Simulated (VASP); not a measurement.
Output of a VASP run:

File OSZICAR:
```
       N       E                     dE             d eps       ncg     rms          rms(c)
DAV:   1    -0.241769998039E+02   -0.24177E+02   -0.14049E-04   486   0.520E-02    0.125E-02
DAV:   2    -0.241769971078E+02    0.26960E-05   -0.30867E-05   480   0.204E-02    0.392E-03
DAV:   3    -0.241769946467E+02    0.24611E-05   -0.40047E-06   464   0.903E-03    0.235E-03
DAV:   4    -0.241769928730E+02    0.17737E-05   -0.26293E-06   392   0.833E-03    0.139E-03
DAV:   5    -0.241769924734E+02    0.39966E-06   -0.14130E-06   410   0.463E-03
   1 F= -.24176992E+02 E0= -.24176992E+02  d E =-.910991E-19
```

### OUTCAR
```
------------------------ aborting loop because EDIFF is reached ----------------------------------------
  FORCE on cell =-STRESS in cart. coord.  units (eV):
  Direction    XX          YY          ZZ          XY          YZ          ZX
  --------------------------------------------------------------------------------------
  Total       -0.7862708     -0.7862708     -0.2255578      0.0000000      0.0000000      0.0000000
  in kB       -1.7405071     -1.7405071     -0.4993000      0.0000000      0.0000000      0.0000000
  external PRESSURE =      -1.3267714 kB  Pullay stress =       0.0000000 kB
  volume of cell :      723.78
      direct lattice vectors                 reciprocal lattice vectors
     4.966763374  0.000000000  0.000000000     0.201338362  0.000000000  0.000000000
     0.000000000  4.966763374  0.000000000     0.000000000  0.201338362  0.000000000
     0.000000000  0.000000000 29.339993320     0.000000000  0.000000000  0.034083171
 POSITION                                       TOTAL-FORCE (eV/Angst)
 -----------------------------------------------------------------------------------
      0.00000      2.48338      9.38968         0.000000     -0.000000      0.007488
      0.00000      2.48338     16.43806         0.000000      0.000000     -0.015865
      2.48338      0.00000     12.90193        -0.000000      0.000000      0.015865
      2.48338      0.00000     19.95031        -0.000000      0.000000     -0.007488
      2.48338      0.00000      9.43130         0.000000     -0.000000      0.008427
      0.00000      2.48338     12.90709         0.000000     -0.000000     -0.016163
      2.48338      0.00000     16.43291         0.000000     -0.000000      0.016163
      0.00000      2.48338     19.90869        -0.000000     -0.000000     -0.008427
 -----------------------------------------------------------------------------------
    total drift:                                0.000000      0.000000     -0.000000
  FREE ENERGIE OF THE ION-ELECTRON SYSTEM (eV)
  ---------------------------------------------------
  free  energy   TOTEN  =       -24.1769924734 eV

  energy  without entropy=      -24.1769924734  energy(sigma->0) =      -24.17699247

 total charge

# of ion       s       p       d       tot
------------------------------------------
    1        1.599   3.281   0.001   4.881
    2        1.599   3.289   0.001   4.889
    3        1.599   3.289   0.001   4.889
    4        1.599   3.281   0.001   4.881
    5        1.938   5.354   0.018   7.309
    6        1.939   5.355   0.019   7.312
    7        1.939   5.355   0.019   7.312
    8        1.938   5.354   0.018   7.309
--------------------------------------------------
tot         14.150  34.556   0.076  48.782
```
(Selected blocks of OUTCAR.)

POSCAR:
```
RbBr(100) slab
1
    4.9667633738     0.0000000000     0.0000000000
    0.0000000000     4.9667633738     0.0000000000
    0.0000000000     0.0000000000    29.3399933203
Br Rb
4 4
Direct
  1.0000000000   0.5000000000   0.3200301661
  1.0000000000   0.5000000000   0.5602611760
  0.5000000000   0.0000000000   0.4397388240
  0.5000000000   0.0000000000   0.6799698339
  0.5000000000   0.0000000000   0.3214485620
  1.0000000000   0.5000000000   0.4399143900
  0.5000000000   0.0000000000   0.5600856100
  1.0000000000   0.5000000000   0.6785514380
```

**Question.** Write an INCAR and KPOINTS that could have produced this output.

**Answer.** Several could match; the one computed here: the input of the run itself, PBE GGA, plane waves, VASP's PBE PAW potentials (set 64).

KPOINTS:
```
Automatic mesh
0
G
4 4 1
```

**INCAR**
```
SYSTEM = RbBr(100) slab
PREC = Normal; ENCUT = 400; LREAL = .FALSE.
LASPH = .TRUE.
EDIFF = 1E-6; NELM = 100; NELMIN = 4
ALGO = Normal; LMAXMIX = 4
ISMEAR = 0; SIGMA = 0.05
GGA = PE
LWAVE = .FALSE.; LCHARG = .FALSE.; LORBIT = 11
LVHAR = .TRUE.
DIPOL = 0.5 0.5 0.5
LDIPOL = .TRUE.; IDIPOL = 3
```

POTCAR, in this order: Br Rb_sv (PBE.64 set). Program: vasp_std. Read from the step before: WAVECAR.

The cell is a thin slab with vacuum, built from RbBr (rock salt): (100) face.
